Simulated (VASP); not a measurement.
The system is HoO.

```
CELL_PARAMETERS angstrom
3.06403 0.00000 0.00000
-1.53202 2.65353 0.00000
0.00000 0.00000 2.99034
ATOMIC_POSITIONS crystal
Ho 0.00000 0.00000 0.00000
O 0.66667 0.33333 0.50000
```

The cell comes from a database or a generator and needn't be the stable form of this composition.

Base run:

- Program: VASP 6.6.1
- Functional: r2SCAN
- Potentials or basis: VASP PAW PBE potentials, release 64 (Ho, O)
- Cutoff: 520 eV
- k mesh: 7 × 7 × 6
- Occupations: gaussian, width 0.05 eV
- Spin: no spin polarisation
- Hubbard terms: Ho f U = 4 eV

Its results: band gap on the k mesh none (metal or under the smearing width); pressure 27.9 GPa.

Problem. After a change of settings the same cell gave: band gap on the k mesh none (metal or under the smearing width); pressure 30.6 GPa. Which change was it?
A. spin from no spin polarisation to collinear spin, ferromagnetic start; further incar settings from ALGO = Normal; EDIFF = 1e-07 to ALGO = Normal; EDIFF = 1e-06; NBANDS = 24
B. spin from no spin polarisation to collinear spin, zero start; further incar settings from ALGO = Normal; EDIFF = 1e-07 to ALGO = Normal; EDIFF = 1e-06; NBANDS = 24
C. hubbard terms from Ho f U = 4 eV to Ho f U = 2 eV; further incar settings from ALGO = Normal; EDIFF = 1e-07 to ALGO = Normal; EDIFF = 1e-06; NBANDS = 20
D. spin from no spin polarisation to collinear spin, random start; further incar settings from ALGO = Normal; EDIFF = 1e-07 to ALGO = Normal; EDIFF = 1e-06

Solution. C.

Caveats: the PAW data sets were made with another functional, which shifts forces and pressure a little; an odd number of electrons without spin polarisation forces a metal; a magnetic or distorted state may lie lower; the run has no spin polarisation; U without spin polarisation on a metal has little footing; the pressure on the cell as given is tens of GPa (some runs).

Run times: 5 timed runs behind this (r2SCAN+U single point; inputs of 2 atoms) took 51 s to 4 min of wall time each (median 93 s), on one MPI rank of Intel Xeon 6975P-C (Granite Rapids). Launch command: `mpirun -np 1 vasp_std > vasp.out`. The hosts were shared with other jobs.
